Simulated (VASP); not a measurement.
Level of theory: PBE GGA with D3 dispersion (Becke-Johnson damping), VASP's PBE PAW potentials (set 64) (plane waves; VASP).

VASP ran on this input.

POSCAR:
```
F2
13.0
  0.9230769231   0.0000000000   0.0000000000
  0.0000000000   0.9615384615   0.0000000000
  0.0000000000   0.0000000000   1.0000000000
F
2
Cart
  0.4615384615   0.4807692308   0.5547734621
  0.4615384615   0.4807692308   0.4452265379
```

File KPOINTS:
```
kpoints
0
gamma
 1 1 1
0 0 0
```

**INCAR**
```
SYMPREC=1E-4
GGA=PE   # PBE
LORBIT=11   # lm-projected
SYSTEM=F2
NELMIN=4
LCHARG=F
IVDW=12   # D3, Becke-Johnson
NELM=100   # most electronic steps
ALGO=Normal
EDIFF=1E-6   # SCF stop (eV)
ENCUT=450   # plane-wave cut-off (eV)
LVHAR=T
ISMEAR=0
LWAVE=F
SIGMA=0.05
LASPH=T
LREAL=Auto   # projection in real space or not
PREC=Normal
```

POTCAR, in this order: F (PBE.64 set). Program: vasp_gam. Read from the step before: WAVECAR.

The run wrote:

OSZICAR:
```
       N       E                     dE             d eps       ncg     rms          rms(c)
DAV:   1    -0.361092736759E+01   -0.36109E+01   -0.25410E-07    33   0.309E-03    0.816E-05
DAV:   2    -0.361092736695E+01    0.64301E-09    0.54136E-10    14   0.194E-04    0.387E-05
DAV:   3    -0.361092736589E+01    0.10605E-08    0.88800E-10    17   0.118E-04    0.923E-06
DAV:   4    -0.361092736555E+01    0.33492E-09    0.10285E-09    11   0.457E-05
   1 F= -.36155037E+01 E0= -.36155037E+01  d E =-.368248E-12
```

**OUTCAR**
```
------------------------ aborting loop because EDIFF is reached ----------------------------------------
 Edisp (eV)   -0.00458
  FORCE on cell =-STRESS in cart. coord.  units (eV):
  Direction    XX          YY          ZZ          XY          YZ          ZX
  --------------------------------------------------------------------------------------
  Total      -0.86768    -0.91239    -0.53427     0.00000     0.00000     0.00000
  in kB      -0.71291    -0.74965    -0.43897     0.00000     0.00000     0.00000
  external pressure =       -0.63 kB  Pullay stress =        0.00 kB
  volume of cell :     1950.00
      direct lattice vectors                 reciprocal lattice vectors
    12.000000000  0.000000000  0.000000000     0.083333333  0.000000000  0.000000000
     0.000000000 12.500000000  0.000000000     0.000000000  0.080000000  0.000000000
     0.000000000  0.000000000 13.000000000     0.000000000  0.000000000  0.076923077
 POSITION                                       TOTAL-FORCE (eV/Angst)
 -----------------------------------------------------------------------------------
      6.00000      6.25000      7.21206         0.000000     -0.000000      0.002133
      6.00000      6.25000      5.78794         0.000000      0.000000     -0.002133
 -----------------------------------------------------------------------------------
    total drift:                                0.000000      0.000000      0.000000
  FREE ENERGIE OF THE ION-ELECTRON SYSTEM (eV)
  ---------------------------------------------------
  free  energy   TOTEN  =        -3.6155036857 eV

  energy  without entropy=       -3.6155036857  energy(sigma->0) =       -3.61550369

 total charge

# of ion       s       p       d       tot
------------------------------------------
    1        1.778   4.115   0.000   5.893
    2        1.778   4.115   0.000   5.893
--------------------------------------------------
tot          3.556   8.231   0.000  11.786
```
(Selected blocks of OUTCAR.)

At this cut-off the stress carries a Pulay error, and with vacuum around the molecule it doesn't point to any equilibrium volume.

The cell is a molecule in a box.
